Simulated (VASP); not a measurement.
A convergence study with VASP on CeO (space group I4mm): a few settings are varied, all else stays as given below, so the limit is that of these other settings. The cell's lengths are 1 % over those of the tabulated start and one atom is moved, so it is off equilibrium.

```
CELL_PARAMETERS angstrom
      0.00000     2.50797     2.50797
      2.50797     0.00000     2.50797
      2.50797     2.50797     0.00000
ATOMIC_POSITIONS crystal
  Ce 0.00000 0.00000 0.00000
  O  0.48792 0.51208 0.51208
```

Method: PBEsol GGA, VASP's PBE PAW potentials (set 64) (plane waves; VASP). The last row used: ADDGRID = .TRUE., 600 eV cut-off, 14×14×14 Γ-centred mesh, first-order Methfessel-Paxton smearing of 0.10 eV, potentials Ce O.

```json
[
 {"setting": "ADDGRID = unset, ENCUT = 300, PREC = Low", "E (eV/atom)": "(withheld)", "pressure (GPa)": "-32.67", "largest force (eV/Å)": "(withheld)", "plane waves": "388"},
 {"setting": "ADDGRID = unset, ENCUT = 300, PREC = Normal", "E (eV/atom)": "-8.8937", "pressure (GPa)": "-32.67", "largest force (eV/Å)": "0.342", "plane waves": "388"},
 {"setting": "ADDGRID = .TRUE., ENCUT = 300, PREC = Normal", "E (eV/atom)": "-8.8937", "pressure (GPa)": "-32.68", "largest force (eV/Å)": "0.342", "plane waves": "388"},
 {"setting": "ADDGRID = unset, ENCUT = 300, PREC = Accurate", "E (eV/atom)": "-8.8925", "pressure (GPa)": "-32.65", "largest force (eV/Å)": "0.342", "plane waves": "388"},
 {"setting": "ADDGRID = .TRUE., ENCUT = 300, PREC = Accurate", "E (eV/atom)": "-8.8925", "pressure (GPa)": "-32.65", "largest force (eV/Å)": "0.342", "plane waves": "388"},
 {"setting": "ADDGRID = unset, ENCUT = 400, PREC = Low", "E (eV/atom)": "-8.8360", "pressure (GPa)": "-12.17", "largest force (eV/Å)": "0.352", "plane waves": "588"},
 {"setting": "ADDGRID = unset, ENCUT = 400, PREC = Normal", "E (eV/atom)": "-8.8357", "pressure (GPa)": "-12.18", "largest force (eV/Å)": "0.353", "plane waves": "588"},
 {"setting": "ADDGRID = .TRUE., ENCUT = 400, PREC = Normal", "E (eV/atom)": "-8.8357", "pressure (GPa)": "-12.18", "largest force (eV/Å)": "0.354", "plane waves": "588"},
 {"setting": "ADDGRID = unset, ENCUT = 400, PREC = Accurate", "E (eV/atom)": "-8.8349", "pressure (GPa)": "-12.22", "largest force (eV/Å)": "0.354", "plane waves": "588"},
 {"setting": "ADDGRID = .TRUE., ENCUT = 400, PREC = Accurate", "E (eV/atom)": "-8.8349", "pressure (GPa)": "-12.22", "largest force (eV/Å)": "0.354", "plane waves": "588"},
 {"setting": "ADDGRID = unset, ENCUT = 500, PREC = Low", "E (eV/atom)": "(withheld)", "pressure (GPa)": "(withheld)", "largest force (eV/Å)": "0.350", "plane waves": "821"},
 {"setting": "ADDGRID = unset, ENCUT = 500, PREC = Normal", "E (eV/atom)": "-8.8252", "pressure (GPa)": "-8.92", "largest force (eV/Å)": "0.351", "plane waves": "821"},
 {"setting": "ADDGRID = .TRUE., ENCUT = 500, PREC = Normal", "E (eV/atom)": "-8.8252", "pressure (GPa)": "-8.92", "largest force (eV/Å)": "0.351", "plane waves": "821"},
 {"setting": "ADDGRID = unset, ENCUT = 500, PREC = Accurate", "E (eV/atom)": "-8.8251", "pressure (GPa)": "-8.92", "largest force (eV/Å)": "0.351", "plane waves": "821"},
 {"setting": "ADDGRID = .TRUE., ENCUT = 500, PREC = Accurate", "E (eV/atom)": "-8.8251", "pressure (GPa)": "-8.92", "largest force (eV/Å)": "0.351", "plane waves": "821"},
 {"setting": "ADDGRID = unset, ENCUT = 600, PREC = Low", "E (eV/atom)": "-8.8267", "pressure (GPa)": "-8.69", "largest force (eV/Å)": "0.350", "plane waves": "1067"},
 {"setting": "ADDGRID = unset, ENCUT = 600, PREC = Normal", "E (eV/atom)": "-8.8264", "pressure (GPa)": "-8.70", "largest force (eV/Å)": "0.351", "plane waves": "1067"},
 {"setting": "ADDGRID = .TRUE., ENCUT = 600, PREC = Normal", "E (eV/atom)": "-8.8264", "pressure (GPa)": "-8.70", "largest force (eV/Å)": "0.351", "plane waves": "1067"},
 {"setting": "ADDGRID = unset, ENCUT = 600, PREC = Accurate", "E (eV/atom)": "-8.8264", "pressure (GPa)": "-8.70", "largest force (eV/Å)": "0.351", "plane waves": "1067"},
 {"setting": "ADDGRID = .TRUE., ENCUT = 600, PREC = Accurate", "E (eV/atom)": "-8.8264", "pressure (GPa)": "-8.70", "largest force (eV/Å)": "0.351", "plane waves": "1067"}
]
```

Fill in the missing entries.

- ADDGRID = unset, ENCUT = 500, PREC = Low, E (eV/atom): -8.8255
- ADDGRID = unset, ENCUT = 500, PREC = Low, pressure (GPa): -8.91
- ADDGRID = unset, ENCUT = 300, PREC = Low, E (eV/atom): -8.8939
- ADDGRID = unset, ENCUT = 300, PREC = Low, largest force (eV/Å): 0.341

Left out are rungs that failed or repeat a setting and relaxations that didn't move; long series are thinned to 24 rows.

The structure comes from a computed database's CeO entry (space group no. 225); how it stands against other phases isn't given here. The cell was not relaxed at this level, it is distorted from the ideal structure. The run is not spin-polarised, so no magnetic state was tried.
